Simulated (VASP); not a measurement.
A convergence study with VASP on Re (hcp): one setting is varied, all else stays as given below, so the limit is that of these other settings.

```xyz
2
Lattice="1.3800 -2.3902 0.0000 1.3800 2.3902 0.0000 0.0000 0.0000 4.4600" Properties=species:S:1:pos:R:3 pbc="T T T"
Re     1.3800     0.7967     1.1150
Re     1.3800    -0.7967     3.3450
```

Calculation: LDA (Ceperley-Alder, Perdew-Zunger), VASP's LDA PAW potentials (set 64) (plane waves; VASP). The tightest run used: 550 eV cut-off, 25×25×13 Γ-centred mesh, tetrahedra with Blöchl corrections, potentials Re.

```
setting       E (eV/atom)  pressure (GPa)  irreducible k-points
------------  -----------  --------------  --------------------
3×3×2 mesh       -13.4246            0.14                     6
4×4×2 mesh       -13.6735           -8.55                     8
5×5×3 mesh       -13.7844           -9.56                    10
6×6×3 mesh       -13.8022           -9.13                    14
7×7×4 mesh       -13.7546           -8.93                    24
8×8×4 mesh       -13.7501           -8.46                    30
9×9×5 mesh       -13.7574           -8.47                    36
10×10×5 mesh     -13.7590           -8.75                    42
11×11×6 mesh     -13.7543           -8.60                    64
12×12×6 mesh     -13.7537           -8.61                    76
13×13×7 mesh     -13.7574           -8.71                    84
```

### Question
These are the cheaper rows. Estimate the results at 25×25×13 mesh, and how far the last row shown lies from them.

### Answer

```tsv
quantity	tightest run	last row shown is off by
E (eV/atom)	-13.7560	-0.0015
pressure (GPa)	-8.74	0.03
```

The compound is Re in the hcp structure. The cell was not relaxed at this level.
